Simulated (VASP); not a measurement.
OSZICAR of a VASP run on CaZn2P2 (atoms displaced from the space group 164 structure):

**OSZICAR**
```
       N       E                     dE             d eps       ncg     rms          rms(c)
DAV:   1     0.233696529493E+03    0.23370E+03   -0.15471E+04  6864   0.132E+03
DAV:   2    -0.670071209227E+01   -0.24040E+03   -0.23653E+03  7138   0.327E+02
DAV:   3    -0.224860951331E+02   -0.15785E+02   -0.15610E+02  8632   0.909E+01
DAV:   4    -0.230348443692E+02   -0.54875E+00   -0.54799E+00 11928   0.132E+01
DAV:   5    -0.230404598324E+02   -0.56155E-02   -0.56125E-02  9024   0.128E+00    0.881E+00
DAV:   6    -0.215967949772E+02    0.14437E+01   -0.63409E+00  8716   0.517E+01    0.710E+00
DAV:   7    -0.216018726236E+02   -0.50776E-02   -0.24158E+00  7384   0.109E+01    0.360E+00
DAV:   8    -0.215835369779E+02    0.18336E-01   -0.82270E-02 10682   0.281E+00    0.125E+00
DAV:   9    -0.215794273926E+02    0.41096E-02   -0.17203E-02  8932   0.214E+00    0.179E-01
DAV:  10    -0.215794360445E+02   -0.86519E-05   -0.15222E-03  9038   0.468E-01    0.125E-01
DAV:  11    -0.215794330096E+02    0.30349E-05   -0.35043E-04 10394   0.306E-01    0.518E-02
DAV:  12    -0.215794363902E+02   -0.33806E-05   -0.78248E-05  9856   0.191E-01    0.164E-02
DAV:  13    -0.215794351456E+02    0.12446E-05   -0.13587E-05  8532   0.488E-02    0.671E-03
DAV:  14    -0.215794349490E+02    0.19657E-06   -0.30298E-06  7046   0.194E-02
   1 F= -.21579435E+02 E0= -.21579415E+02  d E =-.401205E-04
```

Question: Which electronic solver shows in the log?

Answer: It is blocked Davidson (ALGO = Normal, or the opening steps of other solvers). The INCAR had ALGO = Normal.

Question: Can the final energy be trusted as converged?

Answer: The run converged. It stopped with EDIFF = 1E-6, NELM = 100 (LDA (Ceperley-Alder, Perdew-Zunger), plane waves, VASP's LDA PAW potentials (set 64)).

The structure comes from a computed database's CaZn2P2 entry; how it stands against other phases isn't given here. The cell was not relaxed at this level, atoms are displaced from their ideal sites.
